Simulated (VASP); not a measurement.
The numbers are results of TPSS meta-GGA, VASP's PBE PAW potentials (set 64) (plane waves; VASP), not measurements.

VASP input:

File KPOINTS:
```
Regular mesh
0
G
  8 8 8
```

INCAR:
```
! general
SYSTEM  = Al3Sc
PREC    = Accurate
ENCUT   = 520
LREAL   = .FALSE.
LASPH   = .TRUE.

! electronic loop
EDIFF   = 1E-7
NELM    = 100
ALGO    = Normal
LMAXMIX = 4
LMIXTAU = .TRUE.

! smearing
ISMEAR  = 1
SIGMA   = 0.1

! functional
METAGGA = TPSS

! ions
ISIF    = 2

! output
LWAVE   = .FALSE.
LCHARG  = .FALSE.
```

### POSCAR
```
Al3Sc
1
    4.1194253406     0.0000000000     0.0000000000
    0.0000000000     4.1194253406     0.0000000000
    0.0000000000     0.0000000000     4.1194253406
Sc Al
1 3
Direct
  0.0000000000   0.0000000000   0.0000000000
  0.0000000000   0.5000000000   0.5000000000
  0.5000000000   0.0000000000   0.5000000000
  0.5000000000   0.5000000000   0.0000000000
```

POTCAR, in this order: Sc_sv Al (PBE.64 set). Program: vasp_std.

The run wrote:

### OSZICAR
```
       N       E                     dE             d eps       ncg     rms          rms(c)
DAV:   1     0.225692657153E+03    0.22569E+03   -0.12981E+04  1066   0.256E+03
DAV:   2    -0.941289322166E+01   -0.23511E+03   -0.23151E+03  1248   0.680E+02
DAV:   3    -0.241283857389E+02   -0.14715E+02   -0.14562E+02  1424   0.216E+02
DAV:   4    -0.253038749926E+02   -0.11755E+01   -0.11032E+01  1756   0.541E+01
DAV:   5    -0.253782725520E+02   -0.74398E-01   -0.68503E-01  1634   0.116E+01    0.611E+00
DAV:   6    -0.405653760732E+02   -0.15187E+02   -0.13222E+02  1570   0.133E+02    0.897E+00
DAV:   7    -0.398790782591E+02    0.68630E+00   -0.33940E+00  1560   0.239E+01    0.765E+00
DAV:   8    -0.391801263706E+02    0.69895E+00   -0.68221E-01  1298   0.133E+01    0.707E+00
DAV:   9    -0.378202511563E+02    0.13599E+01   -0.20141E+01  1724   0.482E+01    0.568E+00
DAV:  10    -0.385519954459E+02   -0.73174E+00   -0.51763E+00  1602   0.312E+01    0.162E+00
DAV:  11    -0.385857175703E+02   -0.33722E-01   -0.56469E-01  1510   0.109E+01    0.228E+00
DAV:  12    -0.387022123703E+02   -0.11649E+00   -0.90240E-01  1620   0.110E+01    0.375E-01
DAV:  13    -0.386952129504E+02    0.69994E-02   -0.11453E-02  1174   0.108E+00    0.309E-01
DAV:  14    -0.387019496058E+02   -0.67367E-02   -0.29385E-03  1168   0.772E-01    0.203E-01
DAV:  15    -0.387009777281E+02    0.97188E-03   -0.11086E-02  1646   0.949E-01    0.891E-02
DAV:  16    -0.387014506042E+02   -0.47288E-03   -0.81387E-04  1520   0.297E-01    0.959E-03
DAV:  17    -0.387016470901E+02   -0.19649E-03   -0.21941E-04  1658   0.161E-01    0.332E-02
DAV:  18    -0.387017274855E+02   -0.80395E-04   -0.70613E-05  1588   0.103E-01    0.689E-03
DAV:  19    -0.387017382435E+02   -0.10758E-04   -0.20710E-05  1616   0.464E-02    0.529E-03
DAV:  20    -0.387017367352E+02    0.15083E-05   -0.90058E-07  1346   0.114E-02    0.302E-03
DAV:  21    -0.387017376443E+02   -0.90913E-06   -0.66225E-07  1418   0.111E-02    0.749E-04
DAV:  22    -0.387017375651E+02    0.79189E-07   -0.39965E-08   634   0.233E-03
   1 F= -.38701738E+02 E0= -.38701049E+02  d E =-.206511E-02
```

OUTCAR:
```
------------------------ aborting loop because EDIFF is reached ----------------------------------------
  FORCE on cell =-STRESS in cart. coord.  units (eV):
  Direction    XX          YY          ZZ          XY          YZ          ZX
  --------------------------------------------------------------------------------------
  Total       -1.1004589     -1.1004589     -1.1004589     -0.0000000     -0.0000000     -0.0000000
  in kB      -25.2217094    -25.2217094    -25.2217094     -0.0000000     -0.0000000     -0.0000000
  external PRESSURE =     -25.2217094 kB  Pullay stress =       0.0000000 kB
  volume of cell :       69.91
      direct lattice vectors                 reciprocal lattice vectors
     4.119425341  0.000000000  0.000000000     0.242752306  0.000000000  0.000000000
     0.000000000  4.119425341  0.000000000     0.000000000  0.242752306  0.000000000
     0.000000000  0.000000000  4.119425341     0.000000000  0.000000000  0.242752306
 POSITION                                       TOTAL-FORCE (eV/Angst)
 -----------------------------------------------------------------------------------
      0.00000      0.00000      0.00000         0.000000      0.000000      0.000000
      0.00000      2.05971      2.05971         0.000000      0.000000      0.000000
      2.05971      0.00000      2.05971         0.000000      0.000000      0.000000
      2.05971      2.05971      0.00000         0.000000      0.000000      0.000000
 -----------------------------------------------------------------------------------
    total drift:                               -0.000000      0.000000     -0.000000
  FREE ENERGIE OF THE ION-ELECTRON SYSTEM (eV)
  ---------------------------------------------------
  free  energy   TOTEN  =       -38.7017375651 eV

  energy  without entropy=      -38.6996724575  energy(sigma->0) =      -38.70104920
```
(Selected blocks of OUTCAR.)

OUTCAR:
```
 val. band max:        7.0961699896   @ k =   0.5000   0.2500   0.2500

 cond. band min:       7.1274418018   @ k =   0.2500   0.2500   0.0000


 Fermi energy:         7.0974275780

 k-point     1 :       0.0000    0.0000    0.0000
  band No.  band energies     occupation
      1     -42.7740      2.00000
      2     -21.0468      2.00000
      3     -21.0468      2.00000
      4     -21.0468      2.00000
      5      -2.8696      2.00000
      6       4.4755      2.00000
      7       4.4755      2.00000
      8       5.2507      2.00000
      9       5.2507      2.00000
     10       5.2507      2.00000
     11       8.2496     -0.00000
     12       8.3897     -0.00000
     13       8.3897     -0.00000
     14       8.3897     -0.00000

 k-point     2 :       0.1250    0.0000    0.0000
  band No.  band energies     occupation
      1     -42.7739      2.00000
      2     -21.0510      2.00000
      3     -21.0466      2.00000
      4     -21.0466      2.00000
      5      -2.7280      2.00000
      6       3.4115      2.00000
      7       4.5874      2.00000
      8       5.2719      2.00000
      9       5.2719      2.00000
     10       5.9494      2.00000
     11       8.3011     -0.00000
     12       8.3011     -0.00000
     13       8.4341     -0.00000
     14       8.8200     -0.00000

 k-point     3 :       0.2500    0.0000    0.0000
  band No.  band energies     occupation
      1     -42.7735      2.00000
      2     -21.0610      2.00000
      3     -21.0459      2.00000
      4     -21.0459      2.00000
      5      -2.3100      2.00000
      6       1.9693      2.00000
      7       4.9062      2.00000
      8       5.3203      2.00000
      9       5.3203      2.00000
     10       6.7391      2.00000
     11       8.1418     -0.00000
     12       8.1418     -0.00000
     13       8.5472     -0.00000
     14       9.4663      0.00000

 k-point     4 :       0.3750    0.0000    0.0000
  band No.  band energies     occupation
...
```

The compound is Al3Sc in the L1_2 structure. This cell is one point of a volume scan, at 1.03 of the reference volume. It is a metal: the printed band maximum and minimum are only the mesh's nearest levels below and above the Fermi energy, not the edges of a gap.
